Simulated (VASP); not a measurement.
Consider the following.

```
CELL_PARAMETERS angstrom
     -2.14809     2.14809     2.14809
      2.14809    -2.14809     2.14809
      2.14809     2.14809    -2.14809
ATOMIC_POSITIONS crystal
  Eu 0.00000 0.00000 0.00000
```

Computed with PBEsol GGA, VASP's PBE PAW potentials (set 64) (plane waves; VASP). Run with 480 eV cut-off, 12×12×12 Γ-centred mesh, first-order Methfessel-Paxton smearing of 0.10 eV, potentials Eu_2.

The 4f electrons are frozen in the core of the lanthanide potential, so the 4f levels and their magnetism are missing.

Each row applies one change to this cell, which was relaxed at other settings and keeps the small stress of the first row; at a fixed cut-off the stress holds a Pulay part, so it need not integrate to ΔE exactly. Stress is in GPa, positive when the cell is compressed.

| change | ΔE (meV/atom) | σxx | σyy | σzz | largest shear component, with its sign (GPa) | largest force (eV/Å) |
|---|---|---|---|---|---|---|
| none | 0.0 | 0.15 | 0.15 | 0.15 | 0.00 | 0.000 |
| biaxial strain of -1.0 % in the xy plane | 1.6 | 0.49 | 0.49 | 0.39 | 0.00 | 0.000 |
| isotropic strain of +0.5 % | -0.1 | -0.07 | -0.07 | -0.07 | 0.00 | 0.000 |
| uniaxial strain of -0.5 % along z | 0.2 | 0.21 | 0.21 | 0.26 | 0.00 | 0.000 |
| biaxial strain of -4.0 % in the xz plane | [?] | [?] | [?] | [?] | [?] | [?] |

Problem. Fill in the missing entries.

Solution. 
- biaxial strain of -4.0 % in the xz plane, ΔE (meV/atom): 16.3
- biaxial strain of -4.0 % in the xz plane, σxx: 1.52
- biaxial strain of -4.0 % in the xz plane, σyy: 1.11
- biaxial strain of -4.0 % in the xz plane, σzz: 1.52
- biaxial strain of -4.0 % in the xz plane, largest shear component, with its sign (GPa): 0.00
- biaxial strain of -4.0 % in the xz plane, largest force (eV/Å): 0.000

Failed runs are left out, and for metals the shear rows, which the mesh's noise covers.

The compound is Eu in the bcc structure.
